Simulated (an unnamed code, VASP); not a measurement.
# Al (Al wire along [110], 35 atoms a period): VASP beside the unnamed code

One calculation is typed for both programs; each brings its own data sets. How far apart do they land? Of the first pair: The structure shown is the start of the unnamed-code relaxation below; VASP solves that cell, so the two are compared at the walk's first step.

Method: plane waves, with VASP 6.6.1 beside it; PBE, in the unnamed code.

### Step 1. Starting point

The cell holds 35 atoms: 35 Al. Cell: a = 18.920 Å, b = 21.084 Å, c = 2.857 Å, α = 90.0°, β = 90.0°, γ = 90.0°. Vacuum lies along a and b. The structure's axis is c.

### Step 2. The unnamed code: relaxation, PBE

The unnamed code runs on its PAW soft_1 files.

The two programs are compared at the cell with which this relaxation starts, whose forces are those of its first step.

Contents of input.yaml:

```yaml
crystal:
  lattice:
    - [18.92, 0.0, 0.0]
    - [0.0, 21.084, 0.0]
    - [0.0, 0.0, 2.856711396]
  atoms:
    - { symbol: Al, position: [0.286469345, 0.364497586, 0.0] }
    - { symbol: Al, position: [0.286469345, 0.229005677, 0.0] }
    - { symbol: Al, position: [0.286469345, 0.499989494, 0.0] }
    - { symbol: Al, position: [0.5, 0.364497586, 0.0] }
    - { symbol: Al, position: [0.5, 0.229005677, 0.0] }
    - { symbol: Al, position: [0.5, 0.499989494, 0.0] }
    - { symbol: Al, position: [0.713530655, 0.364497586, 0.0] }
    - { symbol: Al, position: [0.713530655, 0.229005677, 0.0] }
    - { symbol: Al, position: [0.713530655, 0.499989494, 0.0] }
    - { symbol: Al, position: [0.179704017, 0.296751631, 0.5] }
    - { symbol: Al, position: [0.179704017, 0.43224354, 0.5] }
    - { symbol: Al, position: [0.179704017, 0.567735448, 0.5] }
    - { symbol: Al, position: [0.179704017, 0.703227356, 0.5] }
    - { symbol: Al, position: [0.393234672, 0.161259723, 0.5] }
    - { symbol: Al, position: [0.393234672, 0.296751631, 0.5] }
    - { symbol: Al, position: [0.393234672, 0.43224354, 0.5] }
    - { symbol: Al, position: [0.393234672, 0.567735448, 0.5] }
    - { symbol: Al, position: [0.393234672, 0.703227356, 0.5] }
    - { symbol: Al, position: [0.393234672, 0.838719265, 0.5] }
    - { symbol: Al, position: [0.606765328, 0.161259723, 0.5] }
    - { symbol: Al, position: [0.606765328, 0.296751631, 0.5] }
    - { symbol: Al, position: [0.606765328, 0.43224354, 0.5] }
    - { symbol: Al, position: [0.606765328, 0.567735448, 0.5] }
    - { symbol: Al, position: [0.606765328, 0.703227356, 0.5] }
    - { symbol: Al, position: [0.606765328, 0.838719265, 0.5] }
    - { symbol: Al, position: [0.820295983, 0.296751631, 0.5] }
    - { symbol: Al, position: [0.820295983, 0.43224354, 0.5] }
    - { symbol: Al, position: [0.820295983, 0.567735448, 0.5] }
    - { symbol: Al, position: [0.820295983, 0.703227356, 0.5] }
    - { symbol: Al, position: [0.286469345, 0.635481402, 0.0] }
    - { symbol: Al, position: [0.286469345, 0.770973311, 0.0] }
    - { symbol: Al, position: [0.5, 0.635481402, 0.0] }
    - { symbol: Al, position: [0.5, 0.770973311, 0.0] }
    - { symbol: Al, position: [0.713530655, 0.635481402, 0.0] }
    - { symbol: Al, position: [0.713530655, 0.770973311, 0.0] }
kpoints:
  mp_grid: { grid: [1, 1, 29] }
scf:
  occupations: { method: fermi_dirac, width: 0.05 }
hamiltonian:
  xc: pbe
  pseudopotentials: { kind: paw, paw: { folder: soft_1 } }
relax:
  cell: { fix: [a, b, alpha, beta, gamma] }
  max_steps: 45
  f_tol: 0.03
```

The run is started by

```console
> dft run input.yaml --threads 16 --pin off --max-ram 61440MiB --backend cuda --events-out ev --progress --plain --runs-dir out --max-vram 78GiB
```

Numbers of over 12 decimals in the logs are rounded to 6 here.

The log of the run:

```text
Engine: dft, aarch64-unknown-linux-gnu
Pseudopotentials: kind: paw
Pseudopotential: Al, paw, valence charge 3, recommended cutoff 420 eV (normal), soft_1/Al.paw
Functional definition: PBE
  parameter kappa = 0.804
  parameter beta = 0.066725
  exchange = pbe_x(kappa = kappa, mu = beta*pi^2/3)
  correlation = pbe_c(beta = beta)
[...]
Crystal: 35 atoms, lattice volume = 1139.569 Å³
Basis set: ecut = 420 eV, 22273 PW (Γ), exchange–correlation on 256×288×40 points (8 copies of the dense FFT grid, shifted against one another)
Bands: 88, of which v1, the nominal top of the filled ones, is band 53 counted from 1 (52 counted from 0)
Symmetry: 8 space group operations
Space group: Pmmm (ITA 47), of the structure as read, at distance tolerance 1.0e-4 Å
k-points: 15 of 29
Non-local potential: Al, projectors of the file, l = 0: 2, l = 1: 2, l = 2: 1
PAW form: soft (Blöchl's): semilocal exchange-correlation on the pseudo side does not see the compensation charge
PAW one-centre angular grid: Al, 110 points (default); XC on 64 Gauss nodes
Initial density: superposition of atomic densities (neutral atoms: chi_scale 0, normalization atom)
Initial wavefunctions: pseudopotential atomic-orbital guess
[...]
Functional: x = pbe(κ = 0.804, μ = 0.219515), c = pbe(β = 0.066725)
SCF iter   1: F=—  HF=-18810.353599 eV  |F-HF|=—  |Δ(HF+E_count)|=         —  Δρ=2.13e-2  dr2=7.16e1  ethr=3.10e-3  ⟨swp⟩=8.1  Hψ=7364  notcnv=0  defer=135
preconditioner: auto → LDOS  [metal: Δε(μ)=0.002 eV  Ē_g=6.455 eV  σ=0.050 eV  W_gap=0.01  n_scr=110 (ndim 8)  ℏωp=11.3 eV  f_vac=0.284  D(μ)=12.63/eV (n_scr^D=64)  β→1.0]
SCF iter   2: F=—  HF=-18806.790679 eV  |F-HF|=—  |Δ(HF+E_count)|=    3.56e0  Δρ=1.56e-2  dr2=4.60e1  ethr=3.10e-3  ⟨swp⟩=5.5  Hψ=3961  notcnv=0  defer=239
[...]
SCF iter   9: F=-18803.759868 eV  HF=-18803.759868 eV  |F-HF|=1.78e-9  |Δ(HF+E_count)|=   8.25e-8  Δρ=6.07e-7  dr2=1.09e-8  ethr=9.52e-11  ⟨swp⟩=5.0  Hψ=4341  notcnv=0
SCF 1 converged in 9 iterations: F = -18803.759868 eV  dr2 = 1.09e-8
  greatest PAW one-centre occupation: 0.486 electrons in one spin orbital (limit 2), on the Al atom at site 25 (counted from 0), in its partial waves of l = 0
relax step   1: F+E_penalty+E_count = -18803.75986826 eV  Δ(F+E_penalty+E_count) = +0.000e0 eV  max|allowed force component| = 2.697e-1 eV/Å  Δτ_max = 0.0000 Å  P = -0.990 GPa  Ω = 1139.569 Å³  fix = [a, b, alpha, beta, gamma]  reactions: a -0.169, b -1.226 GPa  (9 SCF iters, dr2 threshold 1.00e-7 eV, accepted)
[...]
relax step   2: F+E_penalty+E_count = -18804.02871469 eV  Δ(F+E_penalty+E_count) = -2.688e-1 eV  max|allowed force component| = 1.408e-1 eV/Å  Δτ_max = 0.1919 Å  P = +0.357 GPa  Ω = 1112.403 Å³  energy of the carried Pulay correction = +3.088e-3 eV  fix = [a, b, alpha, beta, gamma]  reactions: a +0.385, b +0.284 GPa  (6 SCF iters, dr2 threshold 3.50e-6 eV, accepted)
[...]
relax step   3: F+E_penalty+E_count = -18804.05649786 eV  Δ(F+E_penalty+E_count) = -2.778e-2 eV  max|allowed force component| = 3.336e-2 eV/Å  Δτ_max = 0.0757 Å  P = +0.002 GPa  Ω = 1115.656 Å³  energy of the carried Pulay correction = +2.714e-3 eV  fix = [a, b, alpha, beta, gamma]  reactions: a +0.058, b -0.082 GPa  (5 SCF iters, dr2 threshold 1.24e-6 eV, accepted)
[...]
relax step   4: F+E_penalty+E_count = -18804.05800637 eV  Δ(F+E_penalty+E_count) = -1.509e-3 eV  max|allowed force component| = 4.804e-3 eV/Å  Δτ_max = 0.0213 Å  P = +0.010 GPa  Ω = 1116.135 Å³  energy of the carried Pulay correction = +2.659e-3 eV  fix = [a, b, alpha, beta, gamma]  reactions: a +0.063, b -0.044 GPa  (5 SCF iters, dr2 threshold 6.96e-8 eV, accepted)
[...]
relax step   5: F+E_penalty+E_count = -18804.05578182 eV  Δ(F+E_penalty+E_count) = +2.225e-3 eV  max|allowed force component| = 4.761e-3 eV/Å  Δτ_max = 0.0000 Å  P = +0.007 GPa  Ω = 1116.135 Å³  fix = [a, b, alpha, beta, gamma]  reactions: a +0.061, b -0.046 GPa  stress off target by 5.27e-3 GPa on what of the cell is left free  SCF on the basis re-selected at this cell (its energy is not comparable with the rows above)  (5 SCF iters)
[...]
SCF converged after 5 iterations
[...]
k-point 2: bands = [... 49 lower, 1.5121, 2.2626, 2.3964, 2.4060, 2.4465, 2.5090, 2.5911, 2.9043, ... 7 higher]
  k-point 14: bands = [... 49 lower, 1.4901, 1.6399, 1.9099, 1.9552, 2.0491, 2.1839, 2.2370, 2.2870, ... 7 higher]
--- Relaxed structure (4 steps of the walk, 4 accepted, 1 SCFs on fresh bases) ---
  F+E_penalty+E_count = -18804.05578182 eV   max|allowed force component| = 4.761e-3 eV/Å   (the final SCF, on the basis selected at the relaxed cell)
  cell:  # Å, volume = 1116.1350 Å³
    - [18.92, 0.0, 0.0]
    - [0.0, 21.084, 0.0]
    - [0.0, 0.0, 2.797967]
  atoms:
    - { symbol: Al, position: [0.285740, 0.367708, 0.0] }
    - { symbol: Al, position: [0.282033, 0.235637, 0.0] }
    - { symbol: Al, position: [0.282365, 0.499989, 0.0] }
    - { symbol: Al, position: [0.5, 0.363468, 0.0] }
    - { symbol: Al, position: [0.5, 0.224695, 0.0] }
    - { symbol: Al, position: [0.5, 0.499989, 0.0] }
    - { symbol: Al, position: [0.714260, 0.367708, 0.0] }
    - { symbol: Al, position: [0.717967, 0.235637, 0.0] }
    - { symbol: Al, position: [0.717635, 0.499989, 0.0] }
    - { symbol: Al, position: [0.176401, 0.301319, 0.500000] }
    - { symbol: Al, position: [0.174328, 0.432671, 0.500000] }
    - { symbol: Al, position: [0.174328, 0.567308, 0.500000] }
    - { symbol: Al, position: [0.176401, 0.698660, 0.500000] }
    - { symbol: Al, position: [0.386664, 0.169064, 0.500000] }
    - { symbol: Al, position: [0.393928, 0.299593, 0.500000] }
    - { symbol: Al, position: [0.391725, 0.433690, 0.500000] }
    - { symbol: Al, position: [0.391725, 0.566289, 0.500000] }
    - { symbol: Al, position: [0.393928, 0.700386, 0.500000] }
    - { symbol: Al, position: [0.386664, 0.830915, 0.500000] }
    - { symbol: Al, position: [0.613336, 0.169064, 0.500000] }
    - { symbol: Al, position: [0.606072, 0.299593, 0.500000] }
    - { symbol: Al, position: [0.608275, 0.433690, 0.500000] }
    - { symbol: Al, position: [0.608275, 0.566289, 0.500000] }
    - { symbol: Al, position: [0.606072, 0.700386, 0.500000] }
[...]
- { symbol: Al, position: [0.825672, 0.567308, 0.500000] }
    - { symbol: Al, position: [0.823599, 0.698660, 0.500000] }
    - { symbol: Al, position: [0.285740, 0.632271, 0.0] }
    - { symbol: Al, position: [0.282033, 0.764342, 0.0] }
    - { symbol: Al, position: [0.5, 0.636511, 0.0] }
    - { symbol: Al, position: [0.5, 0.775284, 0.0] }
    - { symbol: Al, position: [0.714260, 0.632271, 0.0] }
    - { symbol: Al, position: [0.717967, 0.764342, 0.0] }
```

Elapsed: 5.6 s, on 1 × NVIDIA GB200 (shared by up to 2 runs) with 16 threads of Arm Neoverse V2, shared host; peak memory 1.3 GiB.

In the SCF lines HF is the Harris–Foulkes energy and dr2 the Hartree energy of the density residual, in eV; the loop may stop once dr2 is under the threshold and the program's other checks hold. Hψ counts applications of the Hamiltonian.

### Step 3. VASP: single point, PBE, start cell, pair 1

The same cell, functional, mesh and smearing now go to VASP, with its own data sets.

Lines of VASP's logs that name or quote its potential files are left out.

Contents of INCAR:

```
SYSTEM = Al
PREC = Accurate
ENCUT = 400
EDIFF = 1E-06
NELM = 120
ISMEAR = -1
SIGMA = 0.05
LREAL = Auto
ALGO = Normal
GGA = PE
NBANDS = 80
LORBIT = 11
LWAVE = .FALSE.
LCHARG = .FALSE.
ISIF = 2
LASPH = .TRUE.
GGA_COMPAT = .FALSE.
KPAR = 4
```

Contents of POSCAR:

```
Al
1.0
   18.9200000000      0.0000000000      0.0000000000
    0.0000000000     21.0840000000      0.0000000000
    0.0000000000      0.0000000000      2.8567110000
Al
35
Direct
    0.2864693446      0.3644975811      0.0000000000
    0.2864693446      0.2290056915      0.0000000000
    0.2864693446      0.4999894707      0.0000000000
    0.5000000000      0.3644975811      0.0000000000
    0.5000000000      0.2290056915      0.0000000000
    0.5000000000      0.4999894707      0.0000000000
    0.7135306554      0.3644975811      0.0000000000
    0.7135306554      0.2290056915      0.0000000000
    0.7135306554      0.4999894707      0.0000000000
    0.1797040169      0.2967516126      0.5000001750
    0.1797040169      0.4322435496      0.5000001750
    0.1797040169      0.5677354392      0.5000001750
    0.1797040169      0.7032273762      0.5000001750
    0.3932346723      0.1612597230      0.5000001750
    0.3932346723      0.2967516126      0.5000001750
    0.3932346723      0.4322435496      0.5000001750
    0.3932346723      0.5677354392      0.5000001750
    0.3932346723      0.7032273762      0.5000001750
    0.3932346723      0.8387192658      0.5000001750
    0.6067653277      0.1612597230      0.5000001750
    0.6067653277      0.2967516126      0.5000001750
    0.6067653277      0.4322435496      0.5000001750
    0.6067653277      0.5677354392      0.5000001750
    0.6067653277      0.7032273762      0.5000001750
    0.6067653277      0.8387192658      0.5000001750
    0.8202959831      0.2967516126      0.5000001750
    0.8202959831      0.4322435496      0.5000001750
    0.8202959831      0.5677354392      0.5000001750
    0.8202959831      0.7032273762      0.5000001750
    0.2864693446      0.6354814077      0.0000000000
    0.2864693446      0.7709732973      0.0000000000
    0.5000000000      0.6354814077      0.0000000000
    0.5000000000      0.7709732973      0.0000000000
    0.7135306554      0.6354814077      0.0000000000
    0.7135306554      0.7709732973      0.0000000000
```

Contents of KPOINTS:

```
Automatic mesh
0
Gamma
1 1 29
0 0 0
```

Potentials, in the order of the species: Al (PBE family, release 64).

The run is started by

```console
> mpirun -np 4 vasp_std
```

The log of the run:

```text
[banner, memory and clock lines left out]
running    4 mpi-ranks, on    1 nodes
[...]
LDA part: xc-table for (Slater+PW92), standard interpolation
 POSCAR, INCAR and KPOINTS ok, starting setup
[...]
entering main loop
       N       E                     dE             d eps       ncg     rms          rms(c)
DAV:   1     0.230158133712E+03    0.23016E+03   -0.28653E+04  2448   0.789E+02
DAV:   2    -0.105321550692E+03   -0.33548E+03   -0.31401E+03  2912   0.143E+02
DAV:   3    -0.128115124248E+03   -0.22794E+02   -0.21804E+02  3336   0.336E+01
DAV:   4    -0.128977083522E+03   -0.86196E+00   -0.85587E+00  3696   0.745E+00
[...]
DAV:  22    -0.122268837043E+03   -0.81474E-05   -0.76357E-07  2024   0.156E-03    0.434E-04
DAV:  23    -0.122268838886E+03   -0.18429E-05   -0.19581E-07  1888   0.980E-04    0.290E-04
DAV:  24    -0.122268839178E+03   -0.29169E-06   -0.51972E-08  1776   0.641E-04
   1 F= -.12226884E+03 E0= -.12220198E+03  d E =-.133719E+00
```

From OUTCAR (step 3):

```text
  Total       -1.3142077     -8.8528547    -11.3097024      0.0000000      0.0000000      0.0000000
  in kB       -1.8477114    -12.4466786    -15.9008855      0.0000000      0.0000000      0.0000000
  external PRESSURE =     -10.0650918 kB  Pullay stress =       0.0000000 kB

 POSITION                                       TOTAL-FORCE (eV/Angst)
 -----------------------------------------------------------------------------------
      5.42000      7.68507      0.00000         0.123465      0.053279      0.000000
      5.42000      4.82836      0.00000        -0.013406      0.079749      0.000000
      5.42000     10.54178      0.00000         0.024127      0.000000      0.000000
      9.46000      7.68507      0.00000        -0.000000     -0.147485      0.000000
      9.46000      4.82836      0.00000        -0.000000     -0.202598      0.000000
      9.46000     10.54178      0.00000        -0.000000      0.000000      0.000000
     13.50000      7.68507      0.00000        -0.123465      0.053279      0.000000
     13.50000      4.82836      0.00000         0.013406      0.079749      0.000000
     13.50000     10.54178      0.00000        -0.024127      0.000000      0.000000
      3.40000      6.25671      1.42836         0.070409      0.068941      0.000000
      3.40000      9.11342      1.42836        -0.038568     -0.095744      0.000000
      3.40000     11.97013      1.42836        -0.038568      0.095744      0.000000
      3.40000     14.82685      1.42836         0.070409     -0.068941      0.000000
      7.44000      3.40000      1.42836        -0.062186      0.270728      0.000000
[...]
-----------------------------------------------------------------------------------
    total drift:                                0.000000     -0.000001      0.000210

  FREE ENERGIE OF THE ION-ELECTRON SYSTEM (eV)
  ---------------------------------------------------
  free  energy   TOTEN  =      -122.2688391777 eV

  energy  without entropy=     -122.1351202052  energy(sigma->0) =     -122.20197969

[... 3 further parts left out ...]
[key lines of the parts left out:]
E-fermi :   2.1565
```

This run has no spin polarisation. Its electron count is odd, so without a moment it is a metal by construction.

### Step 4. Side by side

Known differences besides the potentials themselves: the cutoff is 420 eV in the unnamed code and 400 eV in VASP (PREC = Accurate, projectors in real space). Total energies have different zeros and are not compared.

Forces on 9 of the 35 atoms, those with the largest forces and the largest differences (eV/Å; atoms numbered as in POSCAR):

| atom | unnamed code x, y, z | VASP x, y, z |
| --- | --- | --- |
| Al4 | 0.000, -0.146, 0.000 | 0.000, -0.147, 0.000 |
| Al5 | 0.000, -0.203, 0.000 | 0.000, -0.203, 0.000 |
| Al11 | -0.040, -0.096, 0.000 | -0.039, -0.096, 0.000 |
| Al14 | -0.062, 0.270, 0.000 | -0.062, 0.271, 0.000 |
| Al19 | -0.062, -0.270, 0.000 | -0.062, -0.271, 0.000 |
| Al20 | 0.062, 0.270, 0.000 | 0.062, 0.271, 0.000 |
| Al25 | 0.062, -0.270, 0.000 | 0.062, -0.271, 0.000 |
| Al32 | 0.000, 0.146, 0.000 | 0.000, 0.147, 0.000 |
| Al33 | 0.000, 0.203, 0.000 | 0.000, 0.203, 0.000 |

The forces differ by 0.6 meV/Å r.m.s., which is 0.7 % of the r.m.s. force of 0.081 eV/Å (both taken over all components).

### Step 5. The unnamed code: relaxation, PBE

This run makes the geometry at which the two programs are then compared. The cell compared in this pair holds 1116.13 Å³, against 1139.57 Å³ for the pair before.

The structure compared here is the end of the unnamed-code relaxation.

This is the run of step 2 again, met here at its other cell.

[end of part 1 of 2]

[Lines on the potential files, build, host, timing and source positions are cut from VASP's logs without a mark.]

[Logs are printed without paths, hosts, clocks, repeated set-up lines and the standing remarks that a program may print on its own settings, such as how far it seeks lower states.]

[Hosts, paths, dates, database ids (printed as entryN), source tags and the programs' standing remarks are cut or masked in the printed files.]

[VASP runs that did not converge can be left out without a line of their own.]
